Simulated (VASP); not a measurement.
Input:

```
Y
1.0
    1.82839    -3.16686     0.00000
    1.82839     3.16686     0.00000
    0.00000     0.00000     5.64381
Y
2
Cartesian
  1.82839   1.05562   1.41095
  1.82839  -1.05562   4.23286
```

The numbers are results of PBE GGA, VASP's PBE PAW potentials (set 64) (plane waves; VASP), not measurements. Run with 480 eV cut-off, 10×10×6 Γ-centred mesh, first-order Methfessel-Paxton smearing of 0.10 eV, potentials Y_sv.

Each row applies one change to this cell, which was relaxed at other settings and keeps the small stress of the first row; at a fixed cut-off the stress holds a Pulay part, so it need not integrate to ΔE exactly. Stress is in GPa, positive when the cell is compressed.

```json
[
 {"change": "none", "ΔE (meV/atom)": "0.0", "σxx": "0.02", "σyy": "0.02", "σzz": "0.02", "largest shear component, with its sign (GPa)": "0.00", "largest force (eV/Å)": "0.000"},
 {"change": "uniaxial strain of -4.0 % along y with the ions relaxed", "ΔE (meV/atom)": "(withheld)", "σxx": "(withheld)", "σyy": "(withheld)", "σzz": "(withheld)", "largest shear component, with its sign (GPa)": "(withheld)", "largest force (eV/Å)": "(withheld)"},
 {"change": "atom 1 (Y) moved by 0.100 Å along y", "ΔE (meV/atom)": "3.5", "σxx": "0.34", "σyy": "-0.37", "σzz": "0.09", "largest shear component, with its sign (GPa)": "0.00", "largest force (eV/Å)": "0.128"},
 {"change": "atom 1 (Y) moved by -0.050 Å along x", "ΔE (meV/atom)": "0.9", "σxx": "0.02", "σyy": "0.00", "σzz": "0.04", "largest shear component, with its sign (GPa)": "-0.19", "largest force (eV/Å)": "0.072"},
 {"change": "biaxial strain of -3.0 % in the yz plane", "ΔE (meV/atom)": "(withheld)", "σxx": "(withheld)", "σyy": "(withheld)", "σzz": "(withheld)", "largest shear component, with its sign (GPa)": "(withheld)", "largest force (eV/Å)": "(withheld)"},
 {"change": "biaxial strain of +4.0 % in the yz plane", "ΔE (meV/atom)": "30.9", "σxx": "-1.43", "σyy": "-3.53", "σzz": "-3.48", "largest shear component, with its sign (GPa)": "0.00", "largest force (eV/Å)": "0.041"},
 {"change": "atom 1 (Y) moved by 0.050 Å along y", "ΔE (meV/atom)": "0.9", "σxx": "0.20", "σyy": "-0.18", "σzz": "0.04", "largest shear component, with its sign (GPa)": "0.00", "largest force (eV/Å)": "0.068"},
 {"change": "atom 2 (Y) moved by 0.050 Å along x", "ΔE (meV/atom)": "0.9", "σxx": "0.02", "σyy": "0.00", "σzz": "0.04", "largest shear component, with its sign (GPa)": "-0.19", "largest force (eV/Å)": "0.072"}
]
```

Problem. Some entries are withheld; supply them.

Solution. 
- biaxial strain of -3.0 % in the yz plane, ΔE (meV/atom): 21.0
- biaxial strain of -3.0 % in the yz plane, σxx: 1.49
- biaxial strain of -3.0 % in the yz plane, σyy: 3.57
- biaxial strain of -3.0 % in the yz plane, σzz: 3.49
- biaxial strain of -3.0 % in the yz plane, largest shear component, with its sign (GPa): 0.00
- biaxial strain of -3.0 % in the yz plane, largest force (eV/Å): 0.063
- uniaxial strain of -4.0 % along y with the ions relaxed, ΔE (meV/atom): 14.3
- uniaxial strain of -4.0 % along y with the ions relaxed, σxx: 1.21
- uniaxial strain of -4.0 % along y with the ions relaxed, σyy: 3.42
- uniaxial strain of -4.0 % along y with the ions relaxed, σzz: 0.93
- uniaxial strain of -4.0 % along y with the ions relaxed, largest shear component, with its sign (GPa): 0.00
- uniaxial strain of -4.0 % along y with the ions relaxed, largest force (eV/Å): 0.001

Failed runs are left out, and for metals the shear rows, which the mesh's noise covers.

The compound is Y in the hcp structure.
